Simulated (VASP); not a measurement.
# MgAu (P1) in VASP: single point with PBEsol

Aim: the single point of MgAu with PBEsol.

Program: VASP 6.6.1. These are calculated values, not measurements. Logs are shortened: lines on timing, memory, paths and dates and some standing lists are left out, and cuts for length are marked.

## (1) The cell of the first run

The typed cell holds 2 atoms: a = 3.398 Å, b = 3.410 Å, c = 3.419 Å, α = 60.01°, β = 60.38°, γ = 60.18°.

## (2) Single point, PBEsol, collinear spin, zero start

POSCAR reads:

```
MgAu
1.0
   -0.0042584700      2.4004429200      2.4045397300
    2.4183704800     -0.0041891900      2.4044704400
    2.4264275400      2.4084296900     -0.0122452500
Mg Au
1 1
Direct
    0.0505190000      0.9797370000      0.9613020000
    0.4900080000      0.4942050000      0.4948430000
```

INCAR.step1 reads:

```
SYSTEM = MgAu
ALGO = Normal
EDIFF = 1E-6
ENCUT = 520
GGA = PS
GGA_COMPAT = .FALSE.
ISIF = 2
ISMEAR = 0
ISPIN = 2
LASPH = .TRUE.
LCHARG = .TRUE.
LMAXMIX = 4
LORBIT = 11
LREAL = .FALSE.
LWAVE = .FALSE.
MAGMOM = 0 0
NBANDS = 18
NEDOS = 2001
NELM = 200
PREC = Accurate
SIGMA = 0.1389
```

KPOINTS.step1 reads:

```
Automatic mesh
0
Gamma
  6 6 6
  0 0 0.5
```

INCAR.step2 reads:

```
SYSTEM = MgAu
ALGO = Normal
EDIFF = 1E-6
ENCUT = 520
GGA = PS
GGA_COMPAT = .FALSE.
ICHARG = 11
ISIF = 2
ISMEAR = -5
ISPIN = 2
LASPH = .TRUE.
LCHARG = .FALSE.
LMAXMIX = 4
LORBIT = 10
LREAL = .FALSE.
LWAVE = .FALSE.
MAGMOM = 0 0
NEDOS = 2001
NELM = 200
PREC = Accurate
SIGMA = 0.1389
```

KPOINTS.step2 reads:

```
k-points
0
G
  9 9 9
  0 0 0
```

Potentials or basis: VASP PAW PBE potentials, release 64 (Mg, Au).

Run with:

```bash
> cat potpaw_PBE.64/Mg/POTCAR potpaw_PBE.64/Au/POTCAR > POTCAR
> cp INCAR.step1 INCAR
> cp KPOINTS.step1 KPOINTS
> mpirun -np 1 vasp_std > vasp.out
> cp INCAR.step2 INCAR
> cp KPOINTS.step2 KPOINTS
> mpirun -np 1 vasp_std > vasp.out
```

OUTCAR:

```text
SYSTEM = MgAu
   EDIFF = 1E-6
   ENCUT = 520
   GGA = PS
   ICHARG = 11
   ISIF = 2
   ISMEAR = -5
   ISPIN = 2
   LASPH = .TRUE.
   LORBIT = 10
   LREAL = .FALSE.
   NELM = 200
   PREC = Accurate

 ion  position               nearest neighbor table
   1  0.051  0.980  0.961-   2 2.30   2 2.31   2 2.35   2 2.48   2 2.53   2 2.54
   2  0.490  0.494  0.495-   1 2.30   1 2.31   1 2.35   1 2.48   1 2.53   1 2.54

  LATTYP: Found a triclinic cell.
 ALAT       =     3.4102802560
 B/A-ratio  =     1.0013446698
 C/A-ratio  =     0.9962934023
 COS(alpha) =     0.0017038846
 COS(beta)  =     0.4972243152
 COS(gamma) =     0.4981725732

  Lattice vectors:

 A1 = (  -2.4183704800,   0.0041891900,  -2.4044704400)
 A2 = (   0.0080570600,   2.4126188800,  -2.4167156900)
 A3 = (   0.0042584700,  -2.4004429200,  -2.4045397300)

Analysis of symmetry for initial positions (statically):
=====================================================================
 Subroutine PRICEL returns:
 Original cell was already a primitive cell.

 Routine SETGRP: Setting up the symmetry group for a
 triclinic supercell.

 Subroutine GETGRP returns: Found  1 space group operations
 (whereof  1 operations were pure point group operations)
 out of a pool of  2 trial point group operations.

The static configuration has the point symmetry C_1 .

Analysis of symmetry for dynamics (positions and initial velocities):
=====================================================================
 Subroutine PRICEL returns:
 Original cell was already a primitive cell.

 Routine SETGRP: Setting up the symmetry group for a
 triclinic supercell.

 Subroutine GETGRP returns: Found  1 space group operations
 (whereof  1 operations were pure point group operations)
 out of a pool of  2 trial point group operations.

The dynamic configuration has the point symmetry C_1 .

Analysis of structural, dynamic, and magnetic symmetry:
=====================================================================
 Subroutine PRICEL returns:
 Original cell was already a primitive cell.

 Routine SETGRP: Setting up the symmetry group for a
 triclinic supercell.

 Subroutine GETGRP returns: Found  1 space group operations
 (whereof  1 operations were pure point group operations)
 out of a pool of  2 trial point group operations.

The overall configuration has the point symmetry C_1 .

 Subroutine INISYM returns: Found  1 space group operations
 (whereof  1 operations are pure point group operations),
 and found     1 'primitive' translations

----------------------------------------------------------------------------------------

                                     Primitive cell

  volume of cell :      28.1302

  direct lattice vectors                    reciprocal lattice vectors
    -0.004258470  2.400442920  2.404539730    -0.205862192  0.208455139  0.207415445
     2.418370480 -0.004189190  2.404470440     0.206914875 -0.207406531  0.207419605
     2.426427540  2.408429690 -0.012245250     0.205539422  0.207083675 -0.206366837

  length of vectors
     3.397639719  3.410280256  3.418805950     0.358962330  0.358962571  0.357375676

  position of ions in fractional coordinates (direct lattice)
     0.050519000  0.979737000  0.961302000
     0.490008000  0.494205000  0.494843000

  ion indices of the primitive-cell ions
   primitive index   ion index
                 1           1
                 2           2

----------------------------------------------------------------------------------------

 KPOINTS: k-points

Automatic generation of k-mesh.
 Grid dimensions read from file:
 generate k-points for:    9    9    9

 Generating k-lattice:

  Cartesian coordinates                     Fractional coordinates (reciprocal lattice)
    -0.022873577  0.023161682  0.023046161     0.111111111  0.000000000  0.000000000
     0.022990542 -0.023045170  0.023046623    -0.000000000  0.111111111 -0.000000000
     0.022837714  0.023009297 -0.022929649     0.000000000  0.000000000  0.111111111

  Length of vectors
     0.039884703  0.039884730  0.039708408

[... 39 lines left out ...]
   total plane-waves  NPLWV =  21952
   dimension x,y,z NGX =    28 NGY =   28 NGZ =   28
   dimension x,y,z NGXF=    56 NGYF=   56 NGZF=   56
   ions per type =               1   1
   NGX,Y,Z   is equivalent  to a cutoff of  13.70, 13.65, 13.62 a.u.
   NGXF,Y,Z  is equivalent  to a cutoff of  27.40, 27.30, 27.23 a.u.
 SYSTEM =  MgAu
   PREC   = accura    normal or accurate (medium, high low for compatibility)
   ISTART =      0    job   : 0-new  1-cont  2-samecut
   ICHARG =     11    charge: 1-file 2-atom 10-const
   ISPIN  =      2    spin polarized calculation?
   LNONCOLLINEAR =      F non collinear calculations
   LSORBIT =      F    spin-orbit coupling
   LASPH  =      T    aspherical Exc in radial PAW
   ENCUT  =  520.0 eV  38.22 Ry    6.18 a.u.   6.32  6.34  6.36*2*pi/ulx,y,z
   NELM   =    200;   NELMIN=  2; NELMDL=  0     # of ELM steps
   EDIFF  = 0.1E-05   stopping-criterion for ELM
   LREAL  =      F    real-space projection
   EDIFFG = 0.1E-04   stopping-criterion for IOM
   NSW    =      0    number of steps for IOM
   IBRION =     -1    ionic relax: 0-MD 1-quasi-New 2-CG
   NFREE  =      0    steps in history (QN), initial steepest desc. (CG)
   ISIF   =      2    stress and relaxation
   ISYM   =      2    0-nonsym 1-usesym 2-fastsym
   POTIM  = 0.5000    time-step for ionic-motion
   TEBEG  =    0.0;   TEEND  =   0.0 temperature during run
   PSTRESS=    0.0 pullay stress
   NELECT =      13.0000    total number of electrons
   NUPDOWN=      -1.0000    fix difference up-down
   EMIN   =  10.00;   EMAX   =-10.00  energy-range for DOS
   EFERMI =   0.00;   METHOD = LEGACY
   ISMEAR =    -5;   SIGMA  =   0.14  broadening in eV -4-tet -1-fermi 0-gaus
   EFERMI_NEDOS =   21; number of points for ismear=-14 and -15
   IALGO  =     38    algorithm
   IMIX   =      4    mixing-type and parameters
     AMIX     =   0.40;   BMIX     =  1.00
     AMIX_MAG =   1.60;   BMIX_MAG =  1.00
  volume/ion in A,a.u.               =      14.07        94.92
  Fermi-wavevector in a.u.,A,eV,Ry     =   1.265702  2.391831 21.796570  1.602003
  Thomas-Fermi vector in A             =   2.398942
   LORBIT       =     10    0 simple, 1 ext, 2 COOP (PROOUT), +10 PAW based schemes
   GGA     = PS    functional components
   LHFCALC =     F    Hartree Fock is set to
   AEXX    =    0.0000 exact exchange contribution
   IVDW    =     0    specifies the selected vdW correction
   LEPSILON=     F    determine dielectric tensor
   LRPA    =     F    only Hartree local field effects (RPA)
 spin polarized calculation
 Fermi weights with tetrahedron method with Bloechl corrections
  energy-cutoff  :      520.00
  volume of cell :       28.13
 maximum number of plane-waves:       770
 NGX is ok and might be reduce to    28

 number of electron      13.0000000 magnetization       0.0000012

 Free energy of the ion-electron system (eV)
  ---------------------------------------------------
  ext. energy  EPLUGINS =         0.00000000
  ---------------------------------------------------
  free energy    TOTEN  =        -4.61056683 eV

  energy without entropy =       -4.61056683  energy(sigma->0) =       -4.61056683

 E-fermi :   9.0208     XC(G=0): -12.1101

 val. band max:        9.2706913388   @ k =   0.3333  -0.3333   0.3333
 cond. band min:       9.0780099308   @ k =   0.0000  -0.1111   0.3333
 fundamental gap:     -0.1926814080
 Fermi energy:         9.0207755685

 spin component 1

 k-point     1 :       0.0000    0.0000    0.0000
  band No.  band energies     occupation
      1      -1.4345      1.00000
      2       2.9692      1.00000
      3       2.9953      1.00000
      4       3.0391      1.00000
      5       3.2493      1.00000
      6       3.2658      1.00000
      7      18.1277      0.00000
      8      18.2508      0.00000
      9      18.3343      0.00000
     10      18.4888      0.00000
[... 287 lines left out ...]
 k-point    24 :       0.0000    0.3333    0.0000
  band No.  band energies     occupation
      1       0.6153      1.00000
      2       2.8758      1.00000
      3       2.9221      1.00000
      4       3.1509      1.00000
      5       3.9321      1.00000
      6       3.9716      1.00000
      7      10.0471      0.05070
      8      16.8750      0.00000
      9      17.0577      0.00000
     10      18.4798      0.00000

 [... further k-points ...]

 spin component 2

 k-point     1 :       0.0000    0.0000    0.0000
  band No.  band energies     occupation
      1      -1.4345      1.00000
      2       2.9692      1.00000
      3       2.9953      1.00000
      4       3.0391      1.00000
      5       3.2493      1.00000
      6       3.2658      1.00000
      7      18.1277      0.00000
      8      18.2508      0.00000
      9      18.3343      0.00000
     10      18.4888      0.00000
[... 287 lines left out ...]
 k-point    24 :       0.0000    0.3333    0.0000
  band No.  band energies     occupation
      1       0.6153      1.00000
      2       2.8758      1.00000
      3       2.9221      1.00000
      4       3.1509      1.00000
      5       3.9321      1.00000
      6       3.9716      1.00000
      7      10.0471      0.05070
      8      16.8750      0.00000
      9      17.0577      0.00000
     10      18.4798      0.00000

 [... further k-points ...]

------------------------ aborting loop because EDIFF is reached ----------------------------------------

  FORCE on cell =-STRESS in cart. coord.  units (eV):
  Direction    XX          YY          ZZ          XY          YZ          ZX
  --------------------------------------------------------------------------------------
  -------------------------------------------------------------------------------------
  Total        9.8618324      9.8599035     10.2767377      0.2132120     -0.2348385      0.3433187
  in kB      561.6881015    561.5782418    585.3193482     12.1436505    -13.3754061     19.5539760
  external PRESSURE =     569.5285638 kB  Pullay stress =       0.0000000 kB

 VOLUME and BASIS-vectors are now :
 -----------------------------------------------------------------------------
  energy-cutoff  :      520.00
  volume of cell :       28.13
      direct lattice vectors                 reciprocal lattice vectors
    -0.004258470  2.400442920  2.404539730    -0.205862192  0.208455139  0.207415445
     2.418370480 -0.004189190  2.404470440     0.206914875 -0.207406531  0.207419605
     2.426427540  2.408429690 -0.012245250     0.205539422  0.207083675 -0.206366837

 POSITION                                       TOTAL-FORCE (eV/Angst)
 -----------------------------------------------------------------------------------
      4.70168      2.43239      2.46545         1.362958     -0.776745     -1.389520
      2.39378      2.36596      2.36049        -1.362958      0.776745      1.389520
 -----------------------------------------------------------------------------------
    total drift:                               -0.000883      0.000735      0.000859

  FREE ENERGIE OF THE ION-ELECTRON SYSTEM (eV)
  ---------------------------------------------------
  free  energy   TOTEN  =        -4.6105668285 eV

  energy  without entropy=       -4.6105668285  energy(sigma->0) =       -4.61056683

 total charge

# of ion       s       p       d       tot
------------------------------------------
    1        0.258   0.258   0.082   0.598
    2        0.901   0.398   8.813  10.112
--------------------------------------------------
tot          1.159   0.655   8.896  10.710

 magnetization (x)

# of ion       s       p       d       tot
------------------------------------------
    1       -0.000  -0.000   0.000  -0.000
    2        0.000   0.000  -0.000   0.000
--------------------------------------------------
tot         -0.000   0.000  -0.000  -0.000
```

Run time: 2.7 min. Hardware: 1 thread of Intel Xeon (Emerald Rapids), shared host; peak memory 0.33 GiB.

Results:

* Net moment: 0.00 μB per cell
* Valence electrons inside the program's atomic spheres: Mg 0.60; Au 10.11

Caveat: the k points lie up to 0.38 Å⁻¹ apart; no moment was typed at the start, so none could form; the PAW data sets were made with another functional, which shifts forces and pressure a little; spin-orbit coupling is left out, which moves the levels of the heavy elements.
